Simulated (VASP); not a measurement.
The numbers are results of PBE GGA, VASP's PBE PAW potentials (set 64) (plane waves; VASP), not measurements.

VASP input:

**POSCAR**
```
MgSe
1
    4.2214700000     0.0000000000     0.0000000000
   -2.1107350000     3.6559000000     0.0000000000
    0.0000000000     0.0000000000     6.8167200000
Mg Se
2 2
Direct
  0.6666670000   0.3333330000   0.4983100000
  0.3333330000   0.6666670000   0.9983100000
  0.6666670000   0.3333330000   0.8766900000
  0.3333330000   0.6666670000   0.3766900000
```

### INCAR
```
! general
SYSTEM = MgSe
PREC   = Normal
ENCUT  = 500   ! plane-wave cut-off (eV)
LREAL  = .FALSE.
LASPH  = .TRUE.

! electronic loop
EDIFF  = 1E-8
NELM   = 100   ! most electronic steps
ALGO   = Normal   ! blocked Davidson

! smearing
ISMEAR = 0   ! Gaussian
SIGMA  = 0.01   ! width (eV)

! functional
GGA    = PE

! output
LWAVE  = .TRUE.
LCHARG = .FALSE.
```

KPOINTS:
```
Automatic
0
G
  4 4 2
```

POTCAR, in this order: Mg_sv_GW Se_GW (PBE.64 set). Program: vasp_std.

Q: Predict the energy per atom (σ→0).

A: 
energy per atom (σ→0): -10.826 eV/atom

**OSZICAR**
```
...
DAV:  11    -0.433031304269E+02   -0.12178E-03   -0.30140E-04   440   0.956E-02    0.339E-02
DAV:  12    -0.433031316823E+02   -0.12554E-05   -0.16832E-05   388   0.382E-02    0.161E-02
DAV:  13    -0.433031334489E+02   -0.17666E-05   -0.28500E-06   376   0.218E-02    0.936E-03
DAV:  14    -0.433031336430E+02   -0.19412E-06   -0.24307E-07   324   0.369E-03    0.148E-03
DAV:  15    -0.433031337593E+02   -0.11629E-06   -0.60561E-08   320   0.294E-03    0.627E-04
DAV:  16    -0.433031337410E+02    0.18339E-07   -0.45175E-09   240   0.974E-04    0.202E-04
DAV:  17    -0.433031337352E+02    0.57476E-08   -0.13119E-09   248   0.988E-04
   1 F= -.43303134E+02 E0= -.43303134E+02  d E =-.144265E-36
```

The structure comes from a computed database's MgSe entry (P6_3mc); how it stands against other phases isn't given here. The cell was not relaxed at this level. The k-mesh is coarse (spacing up to 0.46 per Å, 2π included), so the numbers may not be converged in it.
